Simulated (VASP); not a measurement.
# BaO (BaO (001), 3 units) in VASP: notebook

The runs below take BaO (BaO (001), 3 units) through single point, with LDA.

Program: VASP 6.6.1. These are calculated values, not measurements. Logs are shortened: lines on timing, memory, paths and dates and some standing lists are left out, and cuts for length are marked.

### 1 The cell of the first run

The cell holds a slab with vacuum, 6 atoms: a = 3.917 Å, b = 3.917 Å, c = 23.540 Å, α = 90.00°, β = 90.00°, γ = 90.00°.

### 2 Single point, LDA

File INCAR:

```
PREC = Accurate ; ENCUT = 520
EDIFF = 1E-7 ; ISMEAR = 0
SIGMA = 0.01 ; LREAL = False
LASPH = True ; NELM = 80
ALGO = Normal ; ISIF = 2
LWAVE = False ; LCHARG = False
LDIPOL = True ; IDIPOL = 3
DIPOL = 0.5 0.5 0.500 ; NBANDS = 33
```

File KPOINTS:

```
Automatic mesh
0
Gamma
  8 8 1
```

File POSCAR:

```
BaO
1.0
    3.9173715700      0.0000000000      0.0000000000
    0.0000000000      3.9173715700      0.0000000000
    0.0000000000      0.0000000000     23.5400000000
Ba O
3 3
Direct
    0.5000000000      0.5000000000      0.3878074870
    0.0000000000      0.0000000000      0.4999999999
    0.5000000000      0.5000000000      0.6121925138
    0.0000000000      0.0000000000      0.3916094580
    0.5000000000      0.5000000000      0.4999999960
    0.0000000000      0.0000000000      0.6083905453
```

Potentials or basis: VASP PAW LDA potentials, release 64 (Ba_sv, O).

Command:

```bash
$ cat potpaw_LDA.64/Ba_sv/POTCAR potpaw_LDA.64/O/POTCAR > POTCAR
$ mpirun -np 1 vasp_std > vasp.out
```

OUTCAR:

```text
PREC = Accurate
   ENCUT = 520
   EDIFF = 1E-7
   ISMEAR = 0
   LREAL = False
   LASPH = True
   NELM = 80
   ISIF = 2

 ion  position               nearest neighbor table
   1  0.500  0.500  0.388-   5 2.64   4 2.77   4 2.77   4 2.77   4 2.77   2 3.83   2 3.83   2 3.83
                             2 3.83
   2  0.000  0.000  0.500-   4 2.55   6 2.55   5 2.77   5 2.77   5 2.77   5 2.77   1 3.83   1 3.83
                             1 3.83   1 3.83   3 3.83   3 3.83   3 3.83   3 3.83
   3  0.500  0.500  0.612-   5 2.64   6 2.77   6 2.77   6 2.77   6 2.77   2 3.83   2 3.83   2 3.83
                             2 3.83
   4  0.000  0.000  0.392-   2 2.55   1 2.77   1 2.77   1 2.77   1 2.77
   5  0.500  0.500  0.500-   1 2.64   3 2.64   2 2.77   2 2.77   2 2.77   2 2.77
   6  0.000  0.000  0.608-   2 2.55   3 2.77   3 2.77   3 2.77   3 2.77

  LATTYP: Found a simple tetragonal cell.
 ALAT       =     3.9173715700
 C/A-ratio  =     6.0091312706

  Lattice vectors:

 A1 = (   3.9173715700,   0.0000000000,   0.0000000000)
 A2 = (   0.0000000000,   3.9173715700,   0.0000000000)
 A3 = (   0.0000000000,   0.0000000000,  23.5400000000)

Analysis of symmetry for initial positions (statically):
=====================================================================
 Subroutine PRICEL returns:
 Original cell was already a primitive cell.

 Routine SETGRP: Setting up the symmetry group for a
 simple tetragonal supercell.

 Subroutine GETGRP returns: Found 16 space group operations
 (whereof 16 operations were pure point group operations)
 out of a pool of 16 trial point group operations.

The static configuration has the point symmetry D_4h.

Analysis of symmetry for dynamics (positions and initial velocities):
=====================================================================
 Subroutine PRICEL returns:
 Original cell was already a primitive cell.

 Routine SETGRP: Setting up the symmetry group for a
 simple tetragonal supercell.

 Subroutine GETGRP returns: Found 16 space group operations
 (whereof 16 operations were pure point group operations)
 out of a pool of 16 trial point group operations.

The dynamic configuration has the point symmetry D_4h.

 Subroutine INISYM returns: Found 16 space group operations
 (whereof 16 operations are pure point group operations),
 and found     1 'primitive' translations

----------------------------------------------------------------------------------------

                                     Primitive cell

  volume of cell :     361.2401

  direct lattice vectors                    reciprocal lattice vectors
     3.917371570  0.000000000  0.000000000     0.255273206  0.000000000  0.000000000
     0.000000000  3.917371570  0.000000000     0.000000000  0.255273206  0.000000000
     0.000000000  0.000000000 23.540000000     0.000000000  0.000000000  0.042480884

  length of vectors
     3.917371570  3.917371570 23.540000000     0.255273206  0.255273206  0.042480884

  position of ions in fractional coordinates (direct lattice)
     0.500000000  0.500000000  0.387807487
     0.000000000  0.000000000  0.500000000
     0.500000000  0.500000000  0.612192514
     0.000000000  0.000000000  0.391609458
     0.500000000  0.500000000  0.499999996
     0.000000000  0.000000000  0.608390545

  ion indices of the primitive-cell ions
   primitive index   ion index
                 1           1
                 2           2
                 3           3
                 4           4
                 5           5
                 6           6

----------------------------------------------------------------------------------------

 KPOINTS: Automatic mesh

Automatic generation of k-mesh.
 Grid dimensions read from file:
 generate k-points for:    8    8    1

 Generating k-lattice:

  Cartesian coordinates                     Fractional coordinates (reciprocal lattice)
     0.031909151  0.000000000  0.000000000     0.125000000  0.000000000  0.000000000
     0.000000000  0.031909151  0.000000000     0.000000000  0.125000000  0.000000000
     0.000000000  0.000000000  0.042480884     0.000000000  0.000000000  1.000000000

  Length of vectors
     0.031909151  0.031909151  0.042480884

  Shift w.r.t. Gamma in fractional coordinates (k-lattice)
     0.000000000  0.000000000  0.000000000

 Subroutine IBZKPT returns following result:
 ===========================================

 Found     15 irreducible k-points:

 Following reciprocal coordinates:
            Coordinates               Weight
  0.000000  0.000000  0.000000      1.000000
  0.125000  0.000000  0.000000      4.000000
  0.250000  0.000000  0.000000      4.000000
  0.375000  0.000000  0.000000      4.000000
  0.500000  0.000000  0.000000      2.000000
  0.125000  0.125000  0.000000      4.000000
  0.250000  0.125000  0.000000      8.000000
  0.375000  0.125000  0.000000      8.000000
  0.500000  0.125000  0.000000      4.000000
  0.250000  0.250000  0.000000      4.000000
  0.375000  0.250000  0.000000      8.000000
  0.500000  0.250000  0.000000      4.000000
  0.375000  0.375000  0.000000      4.000000
  0.500000  0.375000  0.000000      4.000000
  0.500000  0.500000  0.000000      1.000000
   k-points           NKPTS =     15   k-points in BZ     NKDIM =     15   number of bands    NBANDS=     33
   number of dos      NEDOS =    301   number of ions     NIONS =      6
   total plane-waves  NPLWV = 162000
   dimension x,y,z NGX =    30 NGY =   30 NGZ =  180
   dimension x,y,z NGXF=    60 NGYF=   60 NGZF=  360
   ions per type =               3   3
   NGX,Y,Z   is equivalent  to a cutoff of  12.73, 12.73, 12.71 a.u.
   NGXF,Y,Z  is equivalent  to a cutoff of  25.46, 25.46, 25.42 a.u.
 SYSTEM =  unknown system
   PREC   = accura    normal or accurate (medium, high low for compatibility)
   ISTART =      0    job   : 0-new  1-cont  2-samecut
   ICHARG =      2    charge: 1-file 2-atom 10-const
   ISPIN  =      1    spin polarized calculation?
   LNONCOLLINEAR =      F non collinear calculations
   LSORBIT =      F    spin-orbit coupling
   LASPH  =      T    aspherical Exc in radial PAW
   ENCUT  =  520.0 eV  38.22 Ry    6.18 a.u.   7.28  7.28 43.77*2*pi/ulx,y,z
   NELM   =     80;   NELMIN=  2; NELMDL= -5     # of ELM steps
   EDIFF  = 0.1E-06   stopping-criterion for ELM
   LREAL  =      F    real-space projection
   EDIFFG = 0.1E-05   stopping-criterion for IOM
   NSW    =      0    number of steps for IOM
   IBRION =     -1    ionic relax: 0-MD 1-quasi-New 2-CG
   NFREE  =      0    steps in history (QN), initial steepest desc. (CG)
   ISIF   =      2    stress and relaxation
   ISYM   =      2    0-nonsym 1-usesym 2-fastsym
   POTIM  = 0.5000    time-step for ionic-motion
   TEBEG  =    0.0;   TEEND  =   0.0 temperature during run
   PSTRESS=    0.0 pullay stress
   NELECT =      48.0000    total number of electrons
   NUPDOWN=      -1.0000    fix difference up-down
   EMIN   =  10.00;   EMAX   =-10.00  energy-range for DOS
   EFERMI =   0.00;   METHOD = LEGACY
   ISMEAR =     0;   SIGMA  =   0.01  broadening in eV -4-tet -1-fermi 0-gaus
   EFERMI_NEDOS =   21; number of points for ismear=-14 and -15
   IALGO  =     38    algorithm
   IMIX   =      4    mixing-type and parameters
     AMIX     =   0.40;   BMIX     =  1.00
     AMIX_MAG =   1.60;   BMIX_MAG =  1.00
  volume/ion in A,a.u.               =      60.21       406.29
  Fermi-wavevector in a.u.,A,eV,Ry     =   0.835391  1.578661  9.495214  0.697879
  Thomas-Fermi vector in A             =   1.948942
   LORBIT       =      0    0 simple, 1 ext, 2 COOP (PROOUT), +10 PAW based schemes
   GGA     = CA    functional components
   LHFCALC =     F    Hartree Fock is set to
   AEXX    =    0.0000 exact exchange contribution
   IVDW    =     0    specifies the selected vdW correction
   LEPSILON=     F    determine dielectric tensor
   LRPA    =     F    only Hartree local field effects (RPA)
 non-spin polarized calculation
 Gauss-broadening in eV      SIGMA  =   0.01
  energy-cutoff  :      520.00
  volume of cell :      361.24
 maximum number of plane-waves:      9775
 NGX is ok and might be reduce to    30
   NGX = 15   NGY = 15   NGZ = 87

 number of electron      48.0000005 magnetization

 dipolmoment           0.000000      0.000000     -0.000000 electrons x Angstroem

 Free energy of the ion-electron system (eV)
  ---------------------------------------------------
  ext. energy  EPLUGINS =         0.00000000
  ---------------------------------------------------
  free energy    TOTEN  =       -38.32385559 eV

  energy without entropy =      -38.32385559  energy(sigma->0) =      -38.32385559

 E-fermi :  -1.6068     XC(G=0):  -4.0819

 val. band max:       -1.6823839277   @ k =   0.5000   0.5000   0.0000
 cond. band min:       0.2432813474   @ k =   0.0000   0.0000   0.0000
 fundamental gap:      1.9256652751
 Fermi energy:        -1.6068494352

 k-point     1 :       0.0000    0.0000    0.0000
  band No.  band energies     occupation
      1     -27.7319      2.00000
      2     -27.6982      2.00000
      3     -26.9310      2.00000
      4     -17.0193      2.00000
      5     -16.6768      2.00000
      6     -16.3686      2.00000
[... 25 lines left out ...]
     32       2.5897      0.00000
     33       3.4602      0.00000

 k-point     2 :       0.1250    0.0000    0.0000
  band No.  band energies     occupation
      1     -27.7152      2.00000
      2     -27.6853      2.00000
      3     -26.9212      2.00000
      4     -17.0816      2.00000
      5     -16.7474      2.00000
      6     -16.4464      2.00000
[... 25 lines left out ...]
     32       2.9845      0.00000
     33       3.2847      0.00000

 k-point     3 :       0.2500    0.0000    0.0000
  band No.  band energies     occupation
      1     -27.6740      2.00000
      2     -27.6537      2.00000
      3     -26.8974      2.00000
      4     -17.2299      2.00000
      5     -16.9156      2.00000
      6     -16.6306      2.00000
[... 25 lines left out ...]
     32       3.2825      0.00000
     33       3.9054      0.00000

 k-point     4 :       0.3750    0.0000    0.0000
  band No.  band energies     occupation
      1     -27.6318      2.00000
      2     -27.6216      2.00000
      3     -26.8739      2.00000
      4     -17.3748      2.00000
      5     -17.0805      2.00000
      6     -16.8105      2.00000
[... 25 lines left out ...]
     32       3.9496      0.00000
     33       4.4087      0.00000

 k-point     5 :       0.5000    0.0000    0.0000
  band No.  band energies     occupation
      1     -27.6139      2.00000
      2     -27.6082      2.00000
      3     -26.8642      2.00000
      4     -17.4338      2.00000
      5     -17.1479      2.00000
      6     -16.8841      2.00000
[... 280 lines left out ...]
 k-point    13 :       0.3750    0.3750    0.0000
  band No.  band energies     occupation
      1     -27.5638      2.00000
      2     -27.5578      2.00000
      3     -26.8073      2.00000
      4     -17.1877      2.00000
      5     -16.8487      2.00000
      6     -16.5745      2.00000
[... 25 lines left out ...]
     32       4.5226      0.00000
     33       4.6788      0.00000

 k-point    14 :       0.5000    0.3750    0.0000
  band No.  band energies     occupation
      1     -27.5520      2.00000
      2     -27.5467      2.00000
      3     -26.7956      2.00000
      4     -17.1544      2.00000
      5     -16.8060      2.00000
      6     -16.5303      2.00000
[... 25 lines left out ...]
     32       4.4460      0.00000
     33       5.1608      0.00000

 k-point    15 :       0.5000    0.5000    0.0000
  band No.  band energies     occupation
      1     -27.5412      2.00000
      2     -27.5360      2.00000
      3     -26.7837      2.00000
      4     -17.0993      2.00000
      5     -16.7355      2.00000
      6     -16.4554      2.00000
[... 25 lines left out ...]
     32       4.5490      0.00000
     33       4.5490      0.00000

------------------------ aborting loop because EDIFF is reached ----------------------------------------

 vacuum level on the upper side and lower side of the slab       (xc-potential included)        -0.066        -0.066

  FORCE on cell =-STRESS in cart. coord.  units (eV):
  Direction    XX          YY          ZZ          XY          YZ          ZX
  --------------------------------------------------------------------------------------
  -------------------------------------------------------------------------------------
  Total       -3.7612381     -3.7612381      1.6938081      0.0000000      0.0000000      0.0000000
  in kB      -16.6818962    -16.6818962      7.5124017      0.0000000      0.0000000      0.0000000
  external PRESSURE =      -8.6171302 kB  Pullay stress =       0.0000000 kB

 VOLUME and BASIS-vectors are now :
 -----------------------------------------------------------------------------
  energy-cutoff  :      520.00
  volume of cell :      361.24
      direct lattice vectors                 reciprocal lattice vectors
     3.917371570  0.000000000  0.000000000     0.255273206  0.000000000  0.000000000
     0.000000000  3.917371570  0.000000000     0.000000000  0.255273206  0.000000000
     0.000000000  0.000000000 23.540000000     0.000000000  0.000000000  0.042480884

 POSITION                                       TOTAL-FORCE (eV/Angst)
 -----------------------------------------------------------------------------------
      1.95869      1.95869      9.12899        -0.000000     -0.000000     -0.172289
      0.00000      0.00000     11.77000        -0.000000     -0.000000     -0.000000
      1.95869      1.95869     14.41101         0.000000      0.000000      0.172289
      0.00000      0.00000      9.21849        -0.000000     -0.000000     -0.165440
      1.95869      1.95869     11.77000        -0.000000     -0.000000     -0.000000
      0.00000      0.00000     14.32151        -0.000000     -0.000000      0.165440
 -----------------------------------------------------------------------------------
    total drift:                                0.000000      0.000000      0.000005

  FREE ENERGIE OF THE ION-ELECTRON SYSTEM (eV)
  ---------------------------------------------------
  free  energy   TOTEN  =       -38.3238555886 eV

  energy  without entropy=      -38.3238555886  energy(sigma->0) =      -38.32385559

 vacuum level on the upper side and lower side of the slab         1.752         1.752
```

Run time: 2.9 min. Hardware: 1 thread of AMD EPYC 9R45 (Zen 5), shared host; peak memory 0.37 GiB.

Results:

* Free energy: -38.3239 eV
* Largest force: 0.172 eV/Å
* Band gap on the k mesh: 1.93 eV, indirect (least direct gap 1.96 eV)

Forces on the atoms (eV/Å):
```
Ba   0.000  0.000 -0.172
Ba   0.000  0.000  0.000
Ba   0.000  0.000  0.172
O    0.000  0.000 -0.165
O    0.000  0.000  0.000
O    0.000  0.000  0.165
```

Caveat: spin-orbit coupling is left out, which moves the levels of the heavy elements.

[end of part 1 of 2]
